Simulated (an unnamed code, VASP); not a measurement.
# SnS2 (2H SnS2 monolayer): VASP beside the unnamed code, part 2 of 2

One calculation is typed for both programs; each brings its own data sets. How far apart do they land? Of the first pair: The structure shown is the end of the unnamed-code relaxation below.

VASP 6.6.1 and the unnamed code.

So far. Step 4 (Comparison): The largest component of a force difference here is 10 meV/Å. A gap on the mesh is an upper bound, since the band edges may lie between its points. Where the cell holds vacuum, a pressure given here is an average over it and none of the material.

## (6) VASP: single point, PBE, start cell, pair 2

Level of this step: PBE; plane waves and PAW (Sn_d, S) (VASP).

The same cell, functional, mesh and smearing now go to VASP, with its own data sets.

The input, INCAR:

```
SYSTEM = SnS2
PREC = Accurate
ENCUT = 400
EDIFF = 1E-06
NELM = 120
ISMEAR = -1
SIGMA = 0.05
LREAL = .FALSE.
ALGO = Normal
GGA = PE
NBANDS = 19
LORBIT = 11
LWAVE = .FALSE.
LCHARG = .FALSE.
ISIF = 2
LASPH = .TRUE.
GGA_COMPAT = .FALSE.
EFERMI = MIDGAP
```

The input, POSCAR:

```
SnS2
1.0
    3.1085600000      0.0000000000      0.0000000000
   -1.5542800000      2.6920920000      0.0000000000
    0.0000000000      0.0000000000     16.1600000000
Sn S
1 2
Direct
    0.0000000000      0.0000000000      0.5000000000
    0.3333333333      0.6666666667      0.5977798886
    0.3333333333      0.6666666667      0.4022201114
```

The input, KPOINTS:

```
Automatic mesh
0
Gamma
6 6 1
0 0 0
```

PAW data sets: Sn_d and S (PBE family, release 64).

Started as:

```bash
$ mpirun -np 1 vasp_std
```

Numbers of over 12 decimals in the logs are rounded to 6 here.

Log:

```text
[... set-up lines as in an earlier step ...]
 entering main loop
       N       E                     dE             d eps       ncg     rms          rms(c)
DAV:   1     0.211807416773E+03    0.21181E+03   -0.11087E+04   266   0.111E+03
DAV:   2     0.127503137847E+02   -0.19906E+03   -0.19433E+03   328   0.291E+02
DAV:   3    -0.972321769263E+01   -0.22474E+02   -0.21940E+02   323   0.114E+02
DAV:   4    -0.106258860089E+02   -0.90267E+00   -0.90135E+00   361   0.258E+01
[...]
DAV:  19    -0.985191621329E+01   -0.91210E-05   -0.43730E-07   272   0.267E-03    0.235E-03
DAV:  20    -0.985191823190E+01   -0.20186E-05   -0.62002E-08   264   0.115E-03    0.706E-04
DAV:  21    -0.985191846767E+01   -0.23577E-06   -0.70562E-09   227   0.631E-04
   1 F= -.98519185E+01 E0= -.98479336E+01  d E =-.796982E-02
```

OUTCAR, selected parts (step 6):

```text
  Total       17.4557385     17.4557394      9.4533112      0.0000000      0.0000000      0.0000000
  in kB      206.8036985    206.8037094    111.9963908      0.0000000      0.0000000      0.0000000
  external PRESSURE =     175.2012662 kB  Pullay stress =       0.0000000 kB

 POSITION                                       TOTAL-FORCE (eV/Angst)
 -----------------------------------------------------------------------------------
      0.00000      0.00000      8.08000         0.000000     -0.000000      0.000000
     -0.00000      1.79473      9.66012        -0.000000      0.000000      3.000581
     -0.00000      1.79473      6.49988        -0.000000     -0.000000     -3.000581
 -----------------------------------------------------------------------------------
    total drift:                                0.000000      0.000000     -0.000000

  FREE ENERGIE OF THE ION-ELECTRON SYSTEM (eV)
  ---------------------------------------------------
  free  energy   TOTEN  =        -9.8519184677 eV

  energy  without entropy=       -9.8439486478  energy(sigma->0) =       -9.84793356

[... 3 further parts left out ...]
[key lines of the parts left out:]
E-fermi :   0.3708
```

## (7) Side by side

What differs besides the data sets and the points named for the pairs above, as far as they apply: the cutoff is 420 eV in the unnamed code and 400 eV in VASP. Total energies have different zeros and are not compared.

Forces (eV/Å; atoms numbered as in POSCAR):

| atom | unnamed code x, y, z | VASP x, y, z |
| --- | --- | --- |
| Sn1 | 0.000, 0.000, 0.000 | 0.000, 0.000, 0.000 |
| S2 | 0.000, 0.000, 3.029 | 0.000, 0.000, 3.001 |
| S3 | 0.000, 0.000, -3.029 | 0.000, 0.000, -3.001 |

The forces differ by 13 meV/Å r.m.s., which is 0.9 % of the r.m.s. force of 1.414 eV/Å (both taken over all components). Where the cell holds vacuum, a pressure given here is an average over it and none of the material.

## (8) the unnamed code: relaxation, PBE

This run makes the geometry at which the two programs are then compared.

The structure compared here is the end of the unnamed-code relaxation.

This is the run of step 5 again, met here at its other cell.

## (9) VASP: single point, PBE, cell relaxed in part, pair 3

The same cell, functional, mesh and smearing now go to VASP, with its own data sets.

INCAR, as its differences from that of step 6:

```diff
@@ -2,3 +2,3 @@
 PREC = Accurate
-ENCUT = 400
+ENCUT = 500
 EDIFF = 1E-06
```

The input, POSCAR:

```
SnS2
1.0
    3.6153911720      0.0000000000      0.0000000000
   -1.8076955860      3.1310205996      0.0000000000
    0.0000000000      0.0000000000     16.1600000000
Sn S
1 2
Direct
    0.0000000000      0.0000000000      0.5000000000
    0.3333333333      0.6666666667      0.5999841600
    0.3333333333      0.6666666667      0.4000158400
```

KPOINTS is that of step 6.

Started as:

```bash
$ mpirun -np 1 vasp_std
```

Log:

```text
[... set-up lines as in an earlier step ...]
 entering main loop
       N       E                     dE             d eps       ncg     rms          rms(c)
DAV:   1     0.205317077352E+03    0.20532E+03   -0.11543E+04   266   0.117E+03
DAV:   2     0.116551762015E+02   -0.19366E+03   -0.18797E+03   344   0.268E+02
DAV:   3    -0.122338570790E+02   -0.23889E+02   -0.23645E+02   334   0.111E+02
DAV:   4    -0.129670910380E+02   -0.73323E+00   -0.73242E+00   350   0.223E+01
[...]
DAV:  12    -0.123452392375E+02   -0.10733E-04   -0.58612E-06   339   0.198E-02    0.218E-02
DAV:  13    -0.123452634487E+02   -0.24211E-04   -0.77999E-06   332   0.184E-02    0.554E-03
DAV:  14    -0.123452642951E+02   -0.84636E-06   -0.10272E-06   198   0.674E-03
   1 F= -.12345264E+02 E0= -.12345237E+02  d E =-.550258E-04
```

OUTCAR, selected parts (step 9):

```text
  Total       -0.0293830     -0.0293830     -0.0581524      0.0000000      0.0000000      0.0000000
  in kB       -0.2573497     -0.2573497     -0.5093261      0.0000000      0.0000000      0.0000000
  external PRESSURE =      -0.3413418 kB  Pullay stress =       0.0000000 kB

 POSITION                                       TOTAL-FORCE (eV/Angst)
 -----------------------------------------------------------------------------------
      0.00000      0.00000      8.08000        -0.000000      0.000000      0.000000
     -0.00000      2.08735      9.69574         0.000000     -0.000000     -0.008860
     -0.00000      2.08735      6.46426        -0.000000     -0.000000      0.008860
 -----------------------------------------------------------------------------------
    total drift:                                0.000000     -0.000000     -0.000000

  FREE ENERGIE OF THE ION-ELECTRON SYSTEM (eV)
  ---------------------------------------------------
  free  energy   TOTEN  =       -12.3452642951 eV

  energy  without entropy=      -12.3452092693  energy(sigma->0) =      -12.34523678

[... 2 parts as in an earlier step ...]

[... 1 further part left out ...]
[key lines of the parts left out:]
E-fermi :  -1.7662
```

## (10) Differences

Both answers:

| quantity | unnamed code | VASP | difference |
| --- | --- | --- | --- |
| pressure (GPa) | 0.01 | -0.03 | +0.04 |
| gap on the k mesh (eV) | 0.780 | 0.779 | +0.001 |

The largest component of a force difference here is 9 meV/Å. A gap on the mesh is an upper bound, since the band edges may lie between its points. Where the cell holds vacuum, a pressure given here is an average over it and none of the material.

## (11) What came out

| Property | Result |
| --- | --- |
| difference in gap on the k mesh (single point, PBE, cell relaxed in part, pair 1) | 0.0011 eV |
| r.m.s. force difference (single point, PBE, start cell, pair 2) | 0.94 % of the r.m.s. force |
| difference in gap on the k mesh (single point, PBE, cell relaxed in part, pair 3) | 0.0011 eV |

The r.m.s. force difference is 0.94 % of the r.m.s. force (single point, PBE, start cell, pair 2), within the 3 % picked in this series as the mark of a large difference. Pairs 1 and 3 hold one cell, so they aren't independent. Such differences can come from data sets, numerical settings and the points named under the comparisons, not from the functional's error against experiment.

[Lines on the potential files, build, host, timing and source positions are cut from VASP's logs without a mark.]

[Logs are printed without paths, hosts, clocks, repeated set-up lines and the standing remarks that a program may print on its own settings, such as how far it seeks lower states.]

[Hosts, paths, dates, database ids (printed as entryN), source tags and the programs' standing remarks are cut or masked in the printed files.]

[VASP runs that did not converge can be left out without a line of their own.]
